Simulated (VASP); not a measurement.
Output of a VASP run:

### OSZICAR
```
       N       E                     dE             d eps       ncg     rms          rms(c)
DAV:   1     0.190493031064E+02    0.19049E+02   -0.30749E+03   760   0.633E+02
DAV:   2    -0.810947073726E+01   -0.27159E+02   -0.26356E+02   968   0.930E+01
DAV:   3    -0.892819887502E+01   -0.81873E+00   -0.81873E+00   904   0.225E+01
DAV:   4    -0.893084761384E+01   -0.26487E-02   -0.26487E-02  1200   0.146E+00
DAV:   5    -0.893084978436E+01   -0.21705E-05   -0.21705E-05   928   0.283E-02    0.315E+00
DAV:   6    -0.865487719787E+01    0.27597E+00   -0.58287E-01   800   0.353E+00    0.199E+00
DAV:   7    -0.860511055248E+01    0.49767E-01   -0.21532E-01   984   0.222E+00    0.960E-01
DAV:   8    -0.860172043439E+01    0.33901E-02   -0.77821E-03   888   0.580E-01    0.214E-01
DAV:   9    -0.860165612707E+01    0.64307E-04   -0.18116E-04   968   0.857E-02    0.121E-01
DAV:  10    -0.860164547355E+01    0.10654E-04   -0.78968E-05   912   0.448E-02    0.229E-02
DAV:  11    -0.860164517754E+01    0.29600E-06   -0.13041E-06   944   0.815E-03    0.805E-03
DAV:  12    -0.860164514305E+01    0.34492E-07   -0.20675E-07   744   0.265E-03
   1 F= -.86016451E+01 E0= -.86016451E+01  d E =0.000000E+00
```

File OUTCAR:
```
------------------------ aborting loop because EDIFF is reached ----------------------------------------
  FORCE on cell =-STRESS in cart. coord.  units (eV):
  Direction    XX          YY          ZZ          XY          YZ          ZX
  --------------------------------------------------------------------------------------
  Total       -0.0008736     -0.0008736     -0.0008736     -0.0000000     -0.0000000      0.0000000
  in kB       -0.0358897     -0.0358897     -0.0358897     -0.0000000     -0.0000000      0.0000000
  external PRESSURE =      -0.0358897 kB  Pullay stress =       0.0000000 kB
  volume of cell :       39.00
      direct lattice vectors                 reciprocal lattice vectors
     0.000000000  2.691596319  2.691596319    -0.185763369  0.185763369  0.185763369
     2.691596319  0.000000000  2.691596319     0.185763369 -0.185763369  0.185763369
     2.691596319  2.691596319  0.000000000     0.185763369  0.185763369 -0.185763369
 POSITION                                       TOTAL-FORCE (eV/Angst)
 -----------------------------------------------------------------------------------
      0.00000      0.00000      0.00000        -0.000000     -0.000000      0.000000
      2.69160      2.69160      2.69160         0.000000      0.000000      0.000000
 -----------------------------------------------------------------------------------
    total drift:                                0.000000      0.000000      0.000000
  FREE ENERGIE OF THE ION-ELECTRON SYSTEM (eV)
  ---------------------------------------------------
  free  energy   TOTEN  =        -8.6016451431 eV

  energy  without entropy=       -8.6016451431  energy(sigma->0) =       -8.60164514

 total charge

# of ion       s       p       d       tot
------------------------------------------
    1        0.151   0.136   0.038   0.325
    2        1.439   2.519   0.014   3.972
--------------------------------------------------
tot          1.591   2.655   0.051   4.297
```
(Selected blocks of OUTCAR.)

### POSCAR
```
MgSe
1
    0.0000000000     2.6915963187     2.6915963187
    2.6915963187     0.0000000000     2.6915963187
    2.6915963187     2.6915963187     0.0000000000
Mg Se
1 1
Direct
  0.0000000000   0.0000000000   0.0000000000
  0.5000000000   0.5000000000   0.5000000000
```

Task: Reconstruct the remaining input files.

Result: Several could match; the one computed here: the input of the run itself, LDA (Ceperley-Alder, Perdew-Zunger), plane waves, VASP's LDA PAW potentials (set 64).

INCAR:
```
ALGO  =  Normal
EDIFF  =  1E-7
ENCUT  =  400
ISIF  =  2
ISMEAR  =  -5
LASPH  =  .TRUE.
LCHARG  =  .TRUE.
LMAXMIX  =  4
LORBIT  =  11
LREAL  =  .FALSE.
LWAVE  =  .FALSE.
NEDOS  =  601
NELM  =  100
PREC  =  Accurate
SYSTEM  =  MgSe
```

### KPOINTS
```
Automatic mesh
0
Gamma
10 10 10
0 0 0
```

POTCAR, in this order: Mg Se (LDA.64 set). Program: vasp_std.

The structure comes from a computed database's MgSe entry (Fm-3m); how it stands against other phases isn't given here. It was relaxed first.
